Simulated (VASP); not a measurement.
Calculation: PBEsol GGA, VASP's PBE PAW potentials (set 64) (plane waves; VASP).

Input for VASP

**POSCAR**
```
BaAl4
1.0
 -2.2816450000   2.2816450000   5.6775400000
  2.2816450000  -2.2816450000   5.6775400000
  2.2816450000   2.2816450000  -5.6775400000
Ba Al
1 4
direct
  0.0047730000  -0.0075620000   0.0007970000
  0.2468470000   0.7503120000   0.5029790000
  0.7546680000   0.2509830000   0.5088760000
  0.3775460000   0.3875420000   0.0006130000
  0.6161660000   0.6187250000  -0.0132660000
```

**KPOINTS**
```
Automatic mesh
0
gamma
  9 9 9
```

INCAR:
```
SYSTEM = BaAl4
PREC = Accurate
ENCUT = 300
EDIFF = 1E-6
NELM = 100
ALGO = Normal
LREAL = .FALSE.
LASPH = .TRUE.
ISMEAR = -1
SIGMA = 0.1
GGA = PS
LMAXMIX = 4
LWAVE = .FALSE.
LCHARG = .FALSE.
ISIF = 2
```

POTCAR, in this order: Ba_sv Al (PBE.64 set). Program: vasp_std.

At this cut-off the stress carries a Pulay error, which pulls relaxed volumes low. Unless said otherwise, spin-orbit coupling is left out, though it shifts the bands of the heavy elements here.

What does the run give for the energy per atom (σ→0), pressure, band gap (on the k-mesh)?

```
Property                                                     Value
------------------------  ----------------------------------------
energy per atom (σ→0)                               -3.922 eV/atom
band gap (on the k-mesh)  none (metal, semimetal or under 0.01 eV)
pressure                                                -11.3 kbar
```

OSZICAR:
```
...
DAV:   6    -0.196746858708E+02    0.72259E-01   -0.53472E-02 13382   0.127E+00    0.306E+00
DAV:   7    -0.196353347170E+02    0.39351E-01   -0.55317E-02 15054   0.143E+00    0.258E-01
DAV:   8    -0.196344142630E+02    0.92045E-03   -0.57876E-03 13092   0.384E-01    0.201E-01
DAV:   9    -0.196343493768E+02    0.64886E-04   -0.45681E-04 14772   0.113E-01    0.678E-02
DAV:  10    -0.196343433899E+02    0.59869E-05   -0.67067E-05 13841   0.391E-02    0.135E-02
DAV:  11    -0.196343398955E+02    0.34945E-05   -0.23704E-05 14261   0.237E-02    0.131E-02
DAV:  12    -0.196343399191E+02   -0.23662E-07   -0.11073E-06  8608   0.672E-03
   1 F= -.19634340E+02 E0= -.19610116E+02  d E =-.484482E-01
```

The structure comes from a computed database's BaAl4 entry; how it stands against other phases isn't given here. The cell was not relaxed at this level, atoms are displaced from their ideal sites.
